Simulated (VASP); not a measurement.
Method: PBEsol GGA, VASP's PBE PAW potentials (set 64) (plane waves; VASP).

VASP input:

INCAR:
```
NELM = 100   ! most electronic steps
LASPH = .TRUE.   ! aspherical one-centre terms
LCHARG = .FALSE.
ALGO = Normal   ! blocked Davidson
ISMEAR = -1
LMAXMIX = 6
SYSTEM = LaIn
SIGMA = 0.1
LREAL = .FALSE.   ! projection in real space or not
LWAVE = .FALSE.
GGA = PS   ! PBEsol
ENCUT = 300
ISIF = 2   ! forces and stress, cell fixed
EDIFF = 1E-6   ! SCF stop (eV)
PREC = Accurate
```

KPOINTS:
```
Automatic
0
Gamma
6 6 6
0 0 0
```

POSCAR:
```
LaIn
1
    3.9540800000     0.0000000000     0.0000000000
    0.0000000000     3.9540800000     0.0000000000
    0.0000000000     0.0000000000     3.9540800000
La In
1 1
Direct
  0.5028000000   0.4972370000   0.5045960000
 -0.0028000000   0.0027630000  -0.0045960000
```

POTCAR, in this order: La In_d (PBE.64 set). Program: vasp_std.

What VASP printed:

File OSZICAR:
```
       N       E                     dE             d eps       ncg     rms          rms(c)
DAV:   1     0.193843563892E+03    0.19384E+03   -0.73331E+03  3600   0.140E+03
DAV:   2     0.166229514354E+02   -0.17722E+03   -0.17593E+03  4376   0.338E+02
DAV:   3    -0.774849247972E+01   -0.24371E+02   -0.23814E+02  5904   0.149E+02
DAV:   4    -0.934138421697E+01   -0.15929E+01   -0.15534E+01  6680   0.287E+01
DAV:   5    -0.948863132484E+01   -0.14725E+00   -0.14706E+00  5096   0.675E+00    0.368E+00
DAV:   6    -0.940006779435E+01    0.88564E-01   -0.56271E-01  7016   0.967E+00    0.157E+00
DAV:   7    -0.937895043706E+01    0.21117E-01   -0.44050E-02  4928   0.277E+00    0.628E-01
DAV:   8    -0.937496449721E+01    0.39859E-02   -0.11204E-02  6576   0.110E+00    0.106E-01
DAV:   9    -0.937500456481E+01   -0.40068E-04   -0.43593E-04  5680   0.186E-01    0.514E-02
DAV:  10    -0.937506843957E+01   -0.63875E-04   -0.22362E-04  6296   0.101E-01    0.221E-02
DAV:  11    -0.937507982723E+01   -0.11388E-04   -0.43548E-05  5984   0.465E-02    0.137E-02
DAV:  12    -0.937508561025E+01   -0.57830E-05   -0.32222E-05  5976   0.373E-02    0.319E-03
DAV:  13    -0.937508609948E+01   -0.48923E-06   -0.40900E-06  6576   0.118E-02
   1 F= -.93750861E+01 E0= -.93500221E+01  d E =-.501280E-01
```

OUTCAR:
```
------------------------ aborting loop because EDIFF is reached ----------------------------------------
  FORCE on cell =-STRESS in cart. coord.  units (eV):
  Direction    XX          YY          ZZ          XY          YZ          ZX
  --------------------------------------------------------------------------------------
  Total       -0.9360207     -0.9359574     -0.9372587     -0.0033366     -0.0054861      0.0055594
  in kB      -24.2582630    -24.2566214    -24.2903466     -0.0864736     -0.1421799      0.1440794
  external PRESSURE =     -24.2684103 kB  Pullay stress =       0.0000000 kB
  volume of cell :       61.82
      direct lattice vectors                 reciprocal lattice vectors
     3.954080000  0.000000000  0.000000000     0.252903330  0.000000000  0.000000000
     0.000000000  3.954080000  0.000000000     0.000000000  0.252903330  0.000000000
     0.000000000  0.000000000  3.954080000     0.000000000  0.000000000  0.252903330
 POSITION                                       TOTAL-FORCE (eV/Angst)
 -----------------------------------------------------------------------------------
      1.98811      1.96611      1.99521        -0.045721      0.045119     -0.074862
      3.94301      0.01093      3.93591         0.045721     -0.045119      0.074862
 -----------------------------------------------------------------------------------
    total drift:                               -0.000387      0.000383     -0.000827
  FREE ENERGIE OF THE ION-ELECTRON SYSTEM (eV)
  ---------------------------------------------------
  free  energy   TOTEN  =        -9.3750860995 eV

  energy  without entropy=       -9.3249580605  energy(sigma->0) =       -9.35002208
```
(Selected blocks of OUTCAR.)

At this cut-off the stress carries a Pulay error, which pulls relaxed volumes low.

The structure comes from a computed database's LaIn entry (CsCl type), with the atoms shifted slightly off their ideal sites, hence the forces; how it stands against other phases isn't given here. The cell was not relaxed at this level.
